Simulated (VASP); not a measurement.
# TaNiGe (P4/mmm) in VASP: a series of runs, part 2 of 2

VASP 6.6.1.

## Step 4: Relaxation of cell and atoms, PBE

This run uses another cell than the first one, of 18.68 Å³/atom, 0.996 times its volume.

INCAR

```
ALGO     = Normal         # electronic algorithm
EDIFF    = 1E-7           # SCF threshold, eV
EDIFFG   = -0.04          # ionic threshold
ENCUT    = 600            # plane-wave cutoff, eV
GGA      = PE             # functional
GGA_COMPAT= False        
IBRION   = 2              # ionic algorithm
ISIF     = 3              # what is computed and relaxed
ISMEAR   = 0              # smearing method
LASPH    = True           # aspherical terms in the spheres
LCHARG   = False          # write CHGCAR
LREAL    = False          # projectors in reciprocal space
LWAVE    = False          # write WAVECAR
NELM     = 120            # most SCF steps
NELMIN   = 4            
NSW      = 90             # ionic steps
PREC     = Accurate       # precision mode
SIGMA    = 0.1            # smearing width, eV
```

KPOINTS

```
k-points
0
Gamma
  6 6 4
```

POSCAR

```
TaNiGe
1.0
    3.5518956757      0.0000000000      0.0000000000
    0.0000000000      3.5518956757      0.0000000000
    0.0000000000      0.0000000000      4.4410299380
Ta Ni Ge
1 1 1
Direct
    0.5000000000      0.5000000000      0.5000000000
    0.0000000000      0.0000000000      0.0000000000
    0.0000000000      0.0000000000      0.5000000000
```

Potentials or basis: VASP PAW PBE potentials, release 64 (Ta_pv, Ni, Ge_d).

Started as:

```sh
$ cat potpaw_PBE.64/Ta_pv/POTCAR potpaw_PBE.64/Ni/POTCAR potpaw_PBE.64/Ge_d/POTCAR > POTCAR
$ mpirun -np 1 vasp_std > vasp.out
```

OUTCAR:

```text
EDIFF = 1E-7
   EDIFFG = -0.04
   ENCUT = 600
   GGA = PE
   IBRION = 2
   ISIF = 3
   ISMEAR = 0
   LASPH = True
   LREAL = False
   NELM = 120
   NELMIN = 4
   NSW = 90
   PREC = Accurate

 ion  position               nearest neighbor table
   1  0.500  0.500  0.500-   3 2.51   3 2.51   3 2.51   3 2.51
   2  0.000  0.000  0.000-   3 2.22   3 2.22
   3  0.000  0.000  0.500-   2 2.22   2 2.22   1 2.51   1 2.51   1 2.51   1 2.51

  LATTYP: Found a simple tetragonal cell.
 ALAT       =     3.5518956757
 C/A-ratio  =     1.2503266828

  Lattice vectors:

 A1 = (   3.5518956757,   0.0000000000,   0.0000000000)
 A2 = (   0.0000000000,   3.5518956757,   0.0000000000)
 A3 = (   0.0000000000,   0.0000000000,   4.4410299380)

Analysis of symmetry for initial positions (statically):
=====================================================================
 Subroutine PRICEL returns:
 Original cell was already a primitive cell.

 Routine SETGRP: Setting up the symmetry group for a
 simple tetragonal supercell.

 Subroutine GETGRP returns: Found 16 space group operations
 (whereof 16 operations were pure point group operations)
 out of a pool of 16 trial point group operations.

The static configuration has the point symmetry D_4h.

Analysis of symmetry for dynamics (positions and initial velocities):
=====================================================================
 Subroutine PRICEL returns:
 Original cell was already a primitive cell.

 Routine SETGRP: Setting up the symmetry group for a
 simple tetragonal supercell.

 Subroutine GETGRP returns: Found 16 space group operations
 (whereof 16 operations were pure point group operations)
 out of a pool of 16 trial point group operations.

The dynamic configuration has the point symmetry D_4h.

 Subroutine INISYM returns: Found 16 space group operations
 (whereof 16 operations are pure point group operations),
 and found     1 'primitive' translations

----------------------------------------------------------------------------------------

                                     Primitive cell

  volume of cell :      56.0279

  direct lattice vectors                    reciprocal lattice vectors
     3.551895676  0.000000000  0.000000000     0.281539801  0.000000000  0.000000000
     0.000000000  3.551895676  0.000000000     0.000000000  0.281539801  0.000000000
     0.000000000  0.000000000  4.441029938     0.000000000  0.000000000  0.225172992

  length of vectors
     3.551895676  3.551895676  4.441029938     0.281539801  0.281539801  0.225172992

  position of ions in fractional coordinates (direct lattice)
     0.500000000  0.500000000  0.500000000
     0.000000000  0.000000000  0.000000000
     0.000000000  0.000000000  0.500000000

  ion indices of the primitive-cell ions
   primitive index   ion index
                 1           1
                 2           2
                 3           3

----------------------------------------------------------------------------------------

 KPOINTS: k-points

Automatic generation of k-mesh.
 Grid dimensions read from file:
 generate k-points for:    6    6    4

 Generating k-lattice:

  Cartesian coordinates                     Fractional coordinates (reciprocal lattice)
     0.046923300  0.000000000  0.000000000     0.166666667  0.000000000  0.000000000
     0.000000000  0.046923300  0.000000000     0.000000000  0.166666667  0.000000000
     0.000000000  0.000000000  0.056293248     0.000000000  0.000000000  0.250000000

  Length of vectors
     0.046923300  0.046923300  0.056293248

  Shift w.r.t. Gamma in fractional coordinates (k-lattice)
     0.000000000  0.000000000  0.000000000

 Subroutine IBZKPT returns following result:
 ===========================================

 Found     30 irreducible k-points:

 Following reciprocal coordinates:
            Coordinates               Weight
  0.000000  0.000000  0.000000      1.000000
  0.166667  0.000000  0.000000      4.000000
  0.333333  0.000000  0.000000      4.000000
  0.500000  0.000000  0.000000      2.000000
  0.166667  0.166667  0.000000      4.000000
  0.333333  0.166667  0.000000      8.000000
[... 16 lines left out ...]
  0.333333  0.000000  0.500000      4.000000
  0.500000  0.000000  0.500000      2.000000
 [... further k-points ...]
   k-points           NKPTS =     30   k-points in BZ     NKDIM =     30   number of bands    NBANDS=     21
   number of dos      NEDOS =    301   number of ions     NIONS =      3
   total plane-waves  NPLWV =  28224
   dimension x,y,z NGX =    28 NGY =   28 NGZ =   36
   dimension x,y,z NGXF=    56 NGYF=   56 NGZF=   72
   ions per type =               1   1   1
   NGX,Y,Z   is equivalent  to a cutoff of  13.11, 13.11, 13.48 a.u.
   NGXF,Y,Z  is equivalent  to a cutoff of  26.21, 26.21, 26.95 a.u.
 SYSTEM =  unknown system
   PREC   = accura    normal or accurate (medium, high low for compatibility)
   ISTART =      0    job   : 0-new  1-cont  2-samecut
   ICHARG =      2    charge: 1-file 2-atom 10-const
   ISPIN  =      1    spin polarized calculation?
   LNONCOLLINEAR =      F non collinear calculations
   LSORBIT =      F    spin-orbit coupling
   LASPH  =      T    aspherical Exc in radial PAW
   ENCUT  =  600.0 eV  44.10 Ry    6.64 a.u.   7.09  7.09  8.87*2*pi/ulx,y,z
   NELM   =    120;   NELMIN=  4; NELMDL= -5     # of ELM steps
   EDIFF  = 0.1E-06   stopping-criterion for ELM
   LREAL  =      F    real-space projection
   EDIFFG = -.4E-01   stopping-criterion for IOM
   NSW    =     90    number of steps for IOM
   IBRION =      2    ionic relax: 0-MD 1-quasi-New 2-CG
   NFREE  =      1    steps in history (QN), initial steepest desc. (CG)
   ISIF   =      3    stress and relaxation
   ISYM   =      2    0-nonsym 1-usesym 2-fastsym
   POTIM  = 0.5000    time-step for ionic-motion
   TEBEG  =    0.0;   TEEND  =   0.0 temperature during run
   PSTRESS=    0.0 pullay stress
   NELECT =      35.0000    total number of electrons
   NUPDOWN=      -1.0000    fix difference up-down
   EMIN   =  10.00;   EMAX   =-10.00  energy-range for DOS
   EFERMI =   0.00;   METHOD = LEGACY
   ISMEAR =     0;   SIGMA  =   0.10  broadening in eV -4-tet -1-fermi 0-gaus
   EFERMI_NEDOS =   21; number of points for ismear=-14 and -15
   IALGO  =     38    algorithm
   IMIX   =      4    mixing-type and parameters
     AMIX     =   0.40;   BMIX     =  1.00
     AMIX_MAG =   1.60;   BMIX_MAG =  1.00
  volume/ion in A,a.u.               =      18.68       126.03
  Fermi-wavevector in a.u.,A,eV,Ry     =   1.399467  2.644610 26.647136  1.958509
  Thomas-Fermi vector in A             =   2.522524
   LORBIT       =      0    0 simple, 1 ext, 2 COOP (PROOUT), +10 PAW based schemes
   GGA     = PE    functional components
   LHFCALC =     F    Hartree Fock is set to
   AEXX    =    0.0000 exact exchange contribution
   IVDW    =     0    specifies the selected vdW correction
   LEPSILON=     F    determine dielectric tensor
   LRPA    =     F    only Hartree local field effects (RPA)
 conjugate gradient relaxation of ions
 non-spin polarized calculation
 Gauss-broadening in eV      SIGMA  =   0.10
  energy-cutoff  :      600.00
  volume of cell :       56.03
 maximum number of plane-waves:      1884
   NGX = 15   NGY = 15   NGZ = 17

--------------------------------------- Ionic step        1  -------------------------------------------

 number of electron      35.0000001 magnetization

 Free energy of the ion-electron system (eV)
  ---------------------------------------------------
  ext. energy  EPLUGINS =         0.00000000
  ---------------------------------------------------
  free energy    TOTEN  =       -19.72811349 eV

  energy without entropy =      -19.71141760  energy(sigma->0) =      -19.71976554

------------------------ aborting loop because EDIFF is reached ----------------------------------------

  FORCE on cell =-STRESS in cart. coord.  units (eV):
  Direction    XX          YY          ZZ          XY          YZ          ZX
  --------------------------------------------------------------------------------------
  -------------------------------------------------------------------------------------
  Total        0.2230887      0.2230887      0.0943310      0.0000000      0.0000000      0.0000000
  in kB        6.3794629      6.3794629      2.6974980      0.0000000      0.0000000      0.0000000
  external PRESSURE =       5.1521413 kB  Pullay stress =       0.0000000 kB
[... 61 lines left out ...]
--------------------------------------- Ionic step        3  -------------------------------------------

 number of electron      35.0000004 magnetization

 Free energy of the ion-electron system (eV)
  ---------------------------------------------------
  ext. energy  EPLUGINS =         0.00000000
  ---------------------------------------------------
  free energy    TOTEN  =       -19.72856596 eV

  energy without entropy =      -19.71192169  energy(sigma->0) =      -19.72024382

 E-fermi :   5.2081     XC(G=0): -11.1889

 val. band max:        5.1924420553   @ k =   0.3333   0.1667   0.2500
 cond. band min:       5.2486272476   @ k =   0.5000   0.3333   0.2500
 fundamental gap:      0.0561851924
 Fermi energy:         5.2080662652

 k-point     1 :       0.0000    0.0000    0.0000
  band No.  band energies     occupation
      1     -29.9856      2.00000
      2     -29.8504      2.00000
      3     -29.8504      2.00000
      4     -18.8881      2.00000
      5     -18.8860      2.00000
      6     -18.8255      2.00000
[... 565 lines left out ...]
     20       6.7218      0.00000
     21       7.4795      0.00000

 [... further k-points ...]
[... 5 lines left out ...]
  --------------------------------------------------------------------------------------
  -------------------------------------------------------------------------------------
  Total       -0.0026793     -0.0026793      0.0092764      0.0000000      0.0000000      0.0000000
  in kB       -0.0762852     -0.0762852      0.2641203      0.0000000      0.0000000      0.0000000
  external PRESSURE =       0.0371833 kB  Pullay stress =       0.0000000 kB
[... 18 lines left out ...]
  FREE ENERGIE OF THE ION-ELECTRON SYSTEM (eV)
  ---------------------------------------------------
  free  energy   TOTEN  =       -19.7285659583 eV

  energy  without entropy=      -19.7119216875  energy(sigma->0) =      -19.72024382

 reached required accuracy - stopping structural energy minimisation
```

It took 40 s on 1 thread of Intel Xeon 6975P-C (Granite Rapids), shared host; peak memory 0.21 GiB.

Results:

```
Free energy                            : -19.7286 eV
Relaxed volume                         : 18.76 Å³/atom
Relaxed cell                           : a = 3.558 Å, b = 3.558 Å, c = 4.444 Å, α = 90.00°, β = 90.00°, γ = 90.00°
Space group after relaxing (to 0.05 Å) : P4/mmm (No. 123)
Energy gained by relaxing              : 0.2 meV/atom
Ionic steps                            : 3
Pressure after relaxing                : 0.0 GPa
```

Step by step:
| step | energy change (eV) | largest force (eV/Å) | pressure (GPa) | volume (Å³) |
| --- | --- | --- | --- | --- |
| 1 | 0.0000 | 0.0000 | 0.52 | 56.03 |
| 2 | 0.0000 | 0.0000 | -0.55 | 56.52 |
| 3 | -0.0005 | 0.0000 | 0.00 | 56.27 |

Final structure:
```yaml
crystal:
  lattice:
    - [3.55825, 0.00000, 0.00000]
    - [0.00000, 3.55825, 0.00000]
    - [0.00000, 0.00000, 4.44439]
  atoms:
    - { symbol: Ta, position: [0.50000, 0.50000, 0.50000] }
    - { symbol: Ni, position: [0.00000, 0.00000, 0.00000] }
    - { symbol: Ge, position: [0.00000, 0.00000, 0.50000] }
```

Caveat: spin-orbit coupling is left out, which moves the levels of the heavy elements. Spin polarisation is off, so any magnetic state and its effect on volume and gap are missing.

## Step 5: Single point, PBE

INCAR

```
SYSTEM = TaNiGe
PREC = Accurate
ENCUT = 600
EDIFF = 1E-6
ISMEAR = 0
SIGMA = 0.2
LREAL = .False.
LASPH = .True.
NELM = 120
ALGO = Normal
ISIF = 2
LWAVE = .False.
LCHARG = .True.
GGA = PE
LELF = .True.
LVHAR = .True.
NBANDS = 44
GGA_COMPAT = .False.
```

KPOINTS

```
regular mesh
0
Gamma
  6 6 4
  0 0 0
```

POSCAR

```
TaNiGe
1.0
    0.0000000000      3.5551594246      0.0000000000
    0.0000000000      0.0000000000      4.4445181313
    7.1103188493      0.0000000000      0.0000000000
Ta Ni Ge
2 2 2
Direct
    0.5000000000      0.5000000000      0.2500000000
    0.5000000000      0.5000000000      0.7500000000
    0.0000000000      0.0000000000      0.0000000000
    0.0000000000      0.0000000000      0.5000000000
    0.0000000000      0.5000000000      0.5000000000
    0.0000000000      0.5000000000      0.0000000000
```

Potentials or basis: VASP PAW PBE potentials, release 64 (Ta_pv, Ni, Ge_d).

Started as:

```sh
$ cat potpaw_PBE.64/Ta_pv/POTCAR potpaw_PBE.64/Ni/POTCAR potpaw_PBE.64/Ge_d/POTCAR > POTCAR
$ mpirun -np 1 vasp_std > vasp.out
```

OUTCAR:

```text
SYSTEM = TaNiGe
   PREC = Accurate
   ENCUT = 600
   EDIFF = 1E-6
   ISMEAR = 0
   LREAL = .False.
   LASPH = .True.
   NELM = 120
   ISIF = 2
   GGA = PE

 ion  position               nearest neighbor table
   1  0.500  0.500  0.250-   5 2.51   6 2.51   5 2.51   6 2.51   2 3.56   2 3.56
   2  0.500  0.500  0.750-   5 2.51   6 2.51   5 2.51   6 2.51   1 3.56   1 3.56
   3  0.000  0.000  0.000-   6 2.22   6 2.22
   4  0.000  0.000  0.500-   5 2.22   5 2.22
   5  0.000  0.500  0.500-   4 2.22   4 2.22   1 2.51   2 2.51   1 2.51   2 2.51
   6  0.000  0.500  0.000-   3 2.22   3 2.22   1 2.51   2 2.51   1 2.51   2 2.51
[... 1352 lines left out ...]
  -------------------------------------------------------------------------------------
  Total        0.0392091      0.1208411      0.4353413      0.0000000      0.0000000      0.0000000
  in kB        0.5591456      1.7232667      6.2082276      0.0000000      0.0000000      0.0000000
  external PRESSURE =       2.8302133 kB  Pullay stress =       0.0000000 kB

 VOLUME and BASIS-vectors are now :
 -----------------------------------------------------------------------------
  energy-cutoff  :      600.00
  volume of cell :      112.35
      direct lattice vectors                 reciprocal lattice vectors
     0.000000000  3.555159425  0.000000000     0.000000000  0.281281338  0.000000000
     0.000000000  0.000000000  4.444518131     0.000000000  0.000000000  0.224996270
     7.110318849  0.000000000  0.000000000     0.140640669  0.000000000  0.000000000

 POSITION                                       TOTAL-FORCE (eV/Angst)
 -----------------------------------------------------------------------------------
      1.77758      1.77758      2.22226         0.000000      0.000000      0.000000
      5.33274      1.77758      2.22226         0.000000      0.000000      0.000000
      0.00000      0.00000      0.00000        -0.000000     -0.000000     -0.000000
      3.55516      0.00000      0.00000        -0.000000     -0.000000     -0.000000
      3.55516      0.00000      2.22226         0.000000      0.000000      0.000000
      0.00000      0.00000      2.22226         0.000000      0.000000      0.000000
 -----------------------------------------------------------------------------------
    total drift:                                0.000000     -0.000000      0.000000

  FREE ENERGIE OF THE ION-ELECTRON SYSTEM (eV)
  ---------------------------------------------------
  free  energy   TOTEN  =       -39.4921144558 eV

  energy  without entropy=      -39.3969253138  energy(sigma->0) =      -39.44451988
```

Wall time 2.6 min (1 thread of Intel Xeon 6975P-C (Granite Rapids), shared host); peak memory 0.41 GiB.

Results:

```
Free energy            : -39.4921 eV
Pressure               : 0.3 GPa
Band gap on the k mesh : zero (band 35 reaches 5.88 eV, above the bottom of band 36 at 4.69 eV)
```

Caveat: spin-orbit coupling is left out, which moves the levels of the heavy elements.

## Step 6: Single point, PBE

INCAR

```
ALGO     = Normal         # electronic algorithm
EDIFF    = 1E-6           # SCF threshold, eV
ENCUT    = 600            # plane-wave cutoff, eV
GGA      = PE             # functional
GGA_COMPAT= F            
ISIF     = 2              # what is computed and relaxed
ISMEAR   = 0              # smearing method
LASPH    = T              # aspherical terms in the spheres
LCHARG   = T              # write CHGCAR
LELF     = T              # ELF
LREAL    = F              # projectors in reciprocal space
LVHAR    = T            
LWAVE    = F              # write WAVECAR
NBANDS   = 24             # bands
NELM     = 120            # most SCF steps
PREC     = Accurate       # precision mode
SIGMA    = 0.1            # smearing width, eV
```

KPOINTS

```
k-points
0
Gamma
  14 14 10
```

POSCAR

```
TaNiGe
1.0
    3.5551594246      0.0000000000      0.0000000000
    0.0000000000      3.5551594246      0.0000000000
    0.0000000000      0.0000000000      4.4445181313
Ta Ni Ge
1 1 1
Direct
    0.5000000000      0.5000000000      0.5000000000
    0.0000000000      0.0000000000      0.0000000000
    0.0000000000      0.0000000000      0.5000000000
```

Potentials or basis: VASP PAW PBE potentials, release 64 (Ta_pv, Ni, Ge_d).

Started as:

```sh
$ cat potpaw_PBE.64/Ta_pv/POTCAR potpaw_PBE.64/Ni/POTCAR potpaw_PBE.64/Ge_d/POTCAR > POTCAR
$ mpirun -np 1 vasp_std > vasp.out
```

Run time: 2 min. Hardware: 1 thread of Intel Xeon 6975P-C (Granite Rapids), shared host; peak memory 0.49 GiB.

The run converged. Its results:

```yaml
Free_energy: -19.7270 eV
Pressure: 0.2 GPa
```

Stress tensor (GPa, compression positive):
```
0.12 0.00 0.00
0.00 0.12 0.00
0.00 0.00 0.43
```

Levels at points of the mesh, in eV from the Fermi level:
| k point | band 15 | band 16 | band 17 | band 18 | band 19 | band 20 | band 21 | band 22 |
| --- | --- | --- | --- | --- | --- | --- | --- | --- |
| (0.00, 0.00, 0.00) | -0.86 | -0.69 | -0.61 | 0.88 | 1.20 | 1.20 | 1.51 | 1.51 |
| (0.50, 0.00, 0.00) | -1.21 | -1.07 | -0.77 | -0.51 | 1.40 | 2.13 | 3.19 | 4.22 |
| (0.50, 0.50, 0.00) | -0.96 | -0.41 | -0.04 | 0.74 | 0.74 | 0.97 | 2.54 | 2.72 |
| (0.00, 0.00, 0.50) | -1.06 | -0.59 | 0.68 | 0.68 | 0.76 | 0.81 | 2.64 | 2.64 |
| (0.50, 0.00, 0.50) | -0.98 | -0.50 | -0.42 | -0.24 | 1.53 | 1.55 | 2.30 | 3.51 |
| (0.50, 0.50, 0.50) | -1.24 | -0.41 | 0.24 | 0.24 | 0.42 | 1.55 | 2.56 | 2.72 |

Caveat: spin-orbit coupling is left out, which moves the levels of the heavy elements.

## Step 7: The runs side by side

```csv
task,cell,k mesh,smearing,gap on the mesh (eV),pressure (GPa)
single point,"a = 3.560, b = 3.560, c = 4.440 Å, 3 atoms",6 × 6 × 4,gaussian 0.1 eV,none,0.0
relaxation of cell and atoms,"relaxed from a = 3.552, b = 3.552, c = 4.441 Å, 3 atoms",6 × 6 × 4,gaussian 0.1 eV,none,0.0
single point,"a = 3.555, b = 4.445, c = 7.110 Å, 6 atoms",6 × 6 × 4,gaussian 0.2 eV,none,0.3
single point,"a = 3.555, b = 3.555, c = 4.445 Å, 3 atoms",14 × 14 × 10,gaussian 0.1 eV,none,0.2
```

Alike in all rows: level PBE; potentials or basis VASP PAW PBE potentials, release 64 (Ta_pv, Ni, Ge_d); no spin polarisation; cutoff (eV) 600.

Caveats: spin-orbit coupling is left out, which moves the levels of the heavy elements.

Total energies depend on the potentials used, so only differences within one code and one set of settings carry meaning.
